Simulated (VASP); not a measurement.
These are PBEsol GGA, VASP's PBE PAW potentials (set 64) (plane waves; VASP) values and carry that method's errors.

The input files of a VASP run:

**INCAR**
```
SYSTEM = Cr
PREC = Accurate
ENCUT = 500
EDIFF = 1E-6
NELM = 100
ALGO = Normal
LREAL = .FALSE.
LASPH = .TRUE.
ISMEAR = 1
SIGMA = 0.1
GGA = PS
LMAXMIX = 4
LWAVE = .FALSE.
LCHARG = .FALSE.
IBRION = 2
ISIF = 3
NSW = 40
EDIFFG = -0.02
```

**KPOINTS**
```
Automatic mesh
0
Gamma
13 13 13
0 0 0
```

POSCAR:
```
Cr
1.0
  2.8071659776   0.0000000000   0.0000000000
  0.0000000000   2.8071659776   0.0000000000
  0.0000000000   0.0000000000   2.8071659776
Cr
2
direct
  0.0000000000   0.0000000000   0.0000000000
  0.5000000000   0.5000000000   0.5000000000
```

POTCAR, in this order: Cr_pv (PBE.64 set). Program: vasp_std.

The run wrote:

**OUTCAR**
```
 ion  position               nearest neighbor table
   1  0.000  0.000  0.000-   2 2.43   2 2.43   2 2.43   2 2.43   2 2.43   2 2.43   2 2.43   2 2.43
  LATTYP: Found a simple cubic cell.
 ALAT       =     2.8071659776
 Subroutine PRICEL returns following result:
  LATTYP: Found a body centered cubic cell.
 ALAT       =     2.8071659776
 Subroutine GETGRP returns: Found 48 space group operations
The static configuration has the point symmetry O_h .
The dynamic configuration has the point symmetry O_h .
 Subroutine INISYM returns: Found 48 space group operations
 Subroutine IBZKPT returns following result:
 Found     84 irreducible k-points:

 Following reciprocal coordinates:
            Coordinates               Weight
  0.000000  0.000000  0.000000      1.000000
  0.076923  0.000000  0.000000      6.000000
  0.153846  0.000000  0.000000      6.000000
  0.230769  0.000000  0.000000      6.000000
  0.307692  0.000000  0.000000      6.000000
  0.384615  0.000000  0.000000      6.000000
  0.461538  0.000000  0.000000      6.000000
  0.076923  0.076923  0.000000     12.000000
  0.153846  0.076923  0.000000     24.000000
  0.230769  0.076923  0.000000     24.000000
  0.307692  0.076923  0.000000     24.000000
  0.384615  0.076923  0.000000     24.000000
  0.461538  0.076923  0.000000     24.000000
  0.153846  0.153846  0.000000     12.000000
  0.230769  0.153846  0.000000     24.000000
  0.307692  0.153846  0.000000     24.000000
  0.384615  0.153846  0.000000     24.000000
  0.461538  0.153846  0.000000     24.000000
  0.230769  0.230769  0.000000     12.000000
  0.307692  0.230769  0.000000     24.000000
  0.384615  0.230769  0.000000     24.000000
  0.461538  0.230769  0.000000     24.000000
  0.307692  0.307692  0.000000     12.000000
  0.384615  0.307692  0.000000     24.000000
  0.461538  0.307692  0.000000     24.000000
  0.384615  0.384615  0.000000     12.000000
  0.461538  0.384615  0.000000     24.000000
  0.461538  0.461538  0.000000     12.000000
  0.076923  0.076923  0.076923      8.000000
  0.153846  0.076923  0.076923     24.000000
  0.230769  0.076923  0.076923     24.000000
  0.307692  0.076923  0.076923     24.000000
  0.384615  0.076923  0.076923     24.000000
  0.461538  0.076923  0.076923     24.000000
  0.153846  0.153846  0.076923     24.000000
  0.230769  0.153846  0.076923     48.000000
  0.307692  0.153846  0.076923     48.000000
  0.384615  0.153846  0.076923     48.000000
  0.461538  0.153846  0.076923     48.000000
  0.230769  0.230769  0.076923     24.000000
   k-points           NKPTS =     84   k-points in BZ     NKDIM =     84   number of bands    NBANDS=     16
   number of dos      NEDOS =    301   number of ions     NIONS =      2
   total plane-waves  NPLWV =   8000
   dimension x,y,z NGX =    20 NGY =   20 NGZ =   20
   dimension x,y,z NGXF=    40 NGYF=   40 NGZF=   40
   ions per type =               2
   PREC   = accura    normal or accurate (medium, high low for compatibility)
   ISTART =      0    job   : 0-new  1-cont  2-samecut
   ICHARG =      2    charge: 1-file 2-atom 10-const
   ISPIN  =      1    spin polarized calculation?
   LNONCOLLINEAR =      F non collinear calculations
   LSORBIT =      F    spin-orbit coupling
   INIWAV =      1    electr: 0-lowe 1-rand  2-diag
   ENCUT  =  500.0 eV  36.75 Ry    6.06 a.u.   5.12  5.12  5.12*2*pi/ulx,y,z
   NELM   =    100;   NELMIN=  2; NELMDL= -5     # of ELM steps
   EDIFF  = 0.1E-05   stopping-criterion for ELM
   LREAL  =      F    real-space projection
   NLSPLINE    = F    spline interpolate recip. space projectors
   LMAXMIX     =    4 max onsite mixed and CHGCAR
...
```

**OSZICAR**
```
       N       E                     dE             d eps       ncg     rms          rms(c)
DAV:   1     0.224805923317E+03    0.22481E+03   -0.13957E+04  2688   0.181E+03
DAV:   2    -0.164888940163E+02   -0.24129E+03   -0.23908E+03  2848   0.498E+02
DAV:   3    -0.240149923604E+02   -0.75261E+01   -0.74774E+01  3384   0.102E+02
DAV:   4    -0.241292512947E+02   -0.11426E+00   -0.11422E+00  3264   0.122E+01
DAV:   5    -0.241320466690E+02   -0.27954E-02   -0.27951E-02  3576   0.160E+00    0.206E+01
DAV:   6    -0.205502389651E+02    0.35818E+01   -0.19819E+01  2832   0.545E+01    0.266E+00
DAV:   7    -0.205106312175E+02    0.39608E-01   -0.19303E-01  2880   0.499E+00    0.162E+00
DAV:   8    -0.204836492337E+02    0.26982E-01   -0.22354E-02  3552   0.213E+00    0.168E-01
DAV:   9    -0.204835154160E+02    0.13382E-03   -0.19086E-03  3152   0.458E-01    0.943E-02
DAV:  10    -0.204835300341E+02   -0.14618E-04   -0.15198E-04  3496   0.144E-01    0.444E-02
DAV:  11    -0.204835131714E+02    0.16863E-04   -0.15083E-04  2832   0.150E-01    0.579E-03
DAV:  12    -0.204835131454E+02    0.26034E-07   -0.12459E-06  1968   0.130E-02
   1 F= -.20483513E+02 E0= -.20483714E+02  d E =-.204835E+02
       N       E                     dE             d eps       ncg     rms          rms(c)
DAV:   1    -0.205873308126E+02   -0.10382E+00   -0.22978E+00  2800   0.230E+01    0.276E+00
DAV:   2    -0.204852801088E+02    0.10205E+00   -0.72544E-01  2832   0.947E+00    0.476E-01
DAV:   3    -0.204828117706E+02    0.24683E-02   -0.96540E-03  2728   0.128E+00    0.253E-01
DAV:   4    -0.204820192419E+02    0.79253E-03   -0.21780E-03  2816   0.611E-01    0.648E-02
DAV:   5    -0.204819758335E+02    0.43408E-04   -0.50236E-04  2864   0.261E-01    0.239E-02
DAV:   6    -0.204819787890E+02   -0.29555E-05   -0.59154E-05  2904   0.784E-02    0.115E-02
DAV:   7    -0.204819752896E+02    0.34994E-05   -0.85007E-06  3440   0.274E-02    0.337E-03
DAV:   8    -0.204819752909E+02   -0.12938E-08   -0.20120E-07  1352   0.407E-03
   2 F= -.20481975E+02 E0= -.20482213E+02  d E =0.153785E-02
       N       E                     dE             d eps       ncg     rms          rms(c)
DAV:   1    -0.205251143150E+02   -0.43139E-01   -0.92458E-01  2792   0.145E+01    0.178E+00
DAV:   2    -0.204853009205E+02    0.39813E-01   -0.26185E-01  2832   0.581E+00    0.307E-01
DAV:   3    -0.204845746900E+02    0.72623E-03   -0.22074E-03  2768   0.587E-01    0.180E-01
DAV:   4    -0.204842242952E+02    0.35039E-03   -0.70424E-04  2768   0.334E-01    0.315E-02
DAV:   5    -0.204842137340E+02    0.10561E-04   -0.15257E-04  2856   0.148E-01    0.182E-02
DAV:   6    -0.204842085809E+02    0.51531E-05   -0.17154E-05  2984   0.436E-02    0.502E-03
DAV:   7    -0.204842087374E+02   -0.15650E-06   -0.30878E-06  2656   0.219E-02
   3 F= -.20484209E+02 E0= -.20484428E+02  d E =-.695592E-03
```

File OUTCAR:
```
------------------------ aborting loop because EDIFF is reached ----------------------------------------
  FORCE on cell =-STRESS in cart. coord.  units (eV):
  Direction    XX          YY          ZZ          XY          YZ          ZX
  --------------------------------------------------------------------------------------
  Total       -0.0111195     -0.0111195     -0.0111195      0.0000000      0.0000000      0.0000000
  in kB       -0.8005845     -0.8005845     -0.8005845      0.0000000      0.0000000      0.0000000
  external PRESSURE =      -0.8005845 kB  Pullay stress =       0.0000000 kB
  volume of cell :       22.25
      direct lattice vectors                 reciprocal lattice vectors
     2.812736906 -0.000000000  0.000000000     0.355525609  0.000000000 -0.000000000
    -0.000000000  2.812736906 -0.000000000     0.000000000  0.355525609  0.000000000
     0.000000000 -0.000000000  2.812736906    -0.000000000  0.000000000  0.355525609
 POSITION                                       TOTAL-FORCE (eV/Angst)
 -----------------------------------------------------------------------------------
      0.00000      0.00000      0.00000         0.000000      0.000000      0.000000
      1.40637      1.40637      1.40637        -0.000000     -0.000000     -0.000000
 -----------------------------------------------------------------------------------
    total drift:                               -0.000000      0.000000      0.000000
  FREE ENERGIE OF THE ION-ELECTRON SYSTEM (eV)
  ---------------------------------------------------
  free  energy   TOTEN  =       -20.4842087374 eV

  energy  without entropy=      -20.4848663368  energy(sigma->0) =      -20.48442794

 reached required accuracy - stopping structural energy minimisation
```
(Selected blocks of OUTCAR.)

CONTCAR:
```
Cr
   1.00000000000000
     2.8127369058186584   -0.0000000000000000    0.0000000000000000
    -0.0000000000000000    2.8127369058186584   -0.0000000000000000
     0.0000000000000000   -0.0000000000000000    2.8127369058186584
  Cr
     2
Direct
     0.0000000000000000    0.0000000000000000    0.0000000000000000
     0.5000000000000000    0.5000000000000000    0.5000000000000000
```

The crystal is non-magnetic bcc Cr in its two-atom cubic cell, whereas the real metal orders antiferromagnetically at low temperature. This run relaxes it. Symmetry was kept, so distortions that lower it aren't found. The run is not spin-polarised, so no magnetic state was tried.
